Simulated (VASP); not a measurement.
A 71-atom supercell of SiC (4h) holds C vacancy in charge state +0. It is relaxed twice, with the total moment held at 0 and at 2 μB. The numbers are results of PBE GGA, VASP's PBE PAW potentials (set 64) (plane waves; VASP), not measurements. Settings: PREC = Normal, LREAL = Auto, ISYM = 0, EDIFF = 1E-5, 400 eV cut-off, 1×1×1 Γ-centred mesh, Gaussian smearing of 0.050 eV, potentials Si C.

The supercell is sampled at Γ alone, which is coarse: total energies, pressure and levels can be off, energies of defects by several tenths of an eV.

Which spin state lies lower, and by how much?

The state with 0 μB lies lower, by 0.51 eV.

The cell is a supercell with a defect, built from SiC (4h).
